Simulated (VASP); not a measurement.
TlGa:

```
CELL_PARAMETERS angstrom
0.00000 3.02488 3.02488
3.02488 0.00000 3.02488
3.02488 3.02488 0.00000
ATOMIC_POSITIONS crystal
Tl 0.97427 0.01127 0.98482
Ga 0.49463 0.52144 0.50604
```

The cell was built by a generator and needn't be a form met in nature.

The cell isn't the ideal one: atoms moved at random, drawn with an rms of 0.15 Å.

* Program: VASP 6.6.1
* Task: relaxation of the atoms
* Functional: r2SCAN
* Potentials or basis: VASP PAW PBE potentials, release 64 (Tl_d, Ga_d)
* Cutoff: 520 eV
* k mesh: 6 × 6 × 6
* Occupations: methfessel-paxton, width 0.1 eV
* Spin: no spin polarisation

At the start: pressure -2.2 GPa; volume 27.68 Å³/atom.

Question: Where does the relaxation end?

Answer: Over 7 steps the energy falls by 16.0 meV/atom; space group Fm-3m (No. 225, to 0.05 Å).

The path:
```tsv
step	energy change (eV)	largest force (eV/Å)	pressure (GPa)
1	0.0000	0.3420	-2.24
2	-0.0032	0.3246	-2.27
3	-0.0318	0.0271	-2.50
4	-0.0319	0.0141	-2.50
5	-0.0320	0.0128	-2.50
6	-0.0320	0.0108	-2.50
7	-0.0320	0.0037	-2.49
```

Final structure:
```
CELL_PARAMETERS angstrom
0.00000 3.02488 3.02488
3.02488 0.00000 3.02488
3.02488 3.02488 0.00000
ATOMIC_POSITIONS crystal
Tl 0.98448 0.01628 0.99546
Ga 0.48441 0.51643 0.49540
```

Caveat: the PAW data sets were made with another functional, which shifts forces and pressure a little.

The r2SCAN relaxation behind this (2 atoms in its input) took 15 min (wall time) on one MPI rank of Intel Xeon Platinum 8375C (Ice Lake). The host was shared with other jobs.
